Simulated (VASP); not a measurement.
Method: LDA (Ceperley-Alder, Perdew-Zunger) with spin-orbit coupling, VASP's LDA PAW potentials (set 64) (plane waves; VASP 6.6.1).

The input files of a VASP run:

File POSCAR:
```
Ca(CoGe)2
10.4561140
 -0.1917134798   0.1917134798   0.5000000000
  0.1917134798  -0.1917134798   0.5000000000
  0.1917134798   0.1917134798  -0.5000000000
Ca Co Ge
1 2 2
Direct
  0.0000000000   0.0000000000   0.0000000000
  0.2500000000   0.7500000000   0.5000000000
  0.7500000000   0.2500000000   0.5000000000
  0.3671000000   0.3671000000   0.0000000000
  0.6329000000   0.6329000000   0.0000000000
```

INCAR:
```
! general
SYSTEM        = Ca(CoGe)2
PREC          = Accurate
ENCUT         = 300   ! plane-wave cut-off (eV)
LREAL         = .False.   ! projection in real space or not
LASPH         = .True.

! electronic loop
EDIFF         = 1E-6
NELM          = 100
ALGO          = Normal
LMAXMIX       = 4

! smearing
ISMEAR        = -1
SIGMA         = 0.05

! functional
GGA_COMPAT    = .False.

! spin
MAGMOM        = 0.0 0.0 0.0 0.0 0.0 0.0 0.0 0.0 0.0 0.0 0.0 0.0 0.0 0.0 0.0
LSORBIT       = .True.
LNONCOLLINEAR = .True.

! ions
ISIF          = 2   ! forces and stress, cell fixed

! output
LWAVE         = .False.
LCHARG        = .False.
LORBIT        = 11
```

KPOINTS:
```
Automatic mesh
0
Gamma
7 7 7
0 0 0
```

POTCAR, in this order: Ca_sv Co Ge_d (LDA.64 set). Program: vasp_ncl.

At this cut-off the stress carries a Pulay error, which pulls relaxed volumes low.

**Question.** Predict the energy per atom (σ→0), pressure, largest force, band gap (on the k-mesh).

**Answer.** 
The energy per atom (σ→0) comes out as -6.317 eV/atom and the band gap (on the k-mesh) is none (metal, semimetal or under 0.01 eV). The pressure is -11.35 GPa and the largest force comes out as 0.470 eV/Å.

### OSZICAR
```
...
DAV:  10    -0.315975083072E+02    0.23650E-02   -0.56934E-02  7488   0.180E+00    0.516E-01
DAV:  11    -0.315967081049E+02    0.80020E-03   -0.54810E-03  7488   0.646E-01    0.320E-01
DAV:  12    -0.315964428419E+02    0.26526E-03   -0.56671E-04  7128   0.216E-01    0.169E-01
DAV:  13    -0.315962929672E+02    0.14987E-03   -0.23836E-04  8256   0.144E-01    0.893E-02
DAV:  14    -0.315962526627E+02    0.40304E-04   -0.85936E-05  6982   0.650E-02    0.281E-02
DAV:  15    -0.315962495618E+02    0.31009E-05   -0.12676E-05  5992   0.252E-02    0.143E-02
DAV:  16    -0.315962487284E+02    0.83344E-06   -0.15307E-06  4788   0.993E-03
   1 F= -.31596249E+02 E0= -.31586810E+02  d E =-.188779E-01  mag=    -0.0000     0.0000     0.0000
```

The structure comes from a computed database's CaCo2Ge2 entry; how it stands against other phases isn't given here. The cell was not relaxed at this level. The k-mesh is coarse (spacing up to 0.32 per Å, 2π included), so the numbers may not be converged in it. The run is one of a series of settings (GGA_COMPAT = .FALSE., LNONCOLLINEAR = .TRUE., LSORBIT = .TRUE., MAGMOM = 0.0 0.0 0.0 0.0 0.0 0.0 0.0 0.0 0.0 0.0 0.0 0.0 0.0 0.0 0.0, program vasp_ncl against the base run), some of them coarse on purpose.
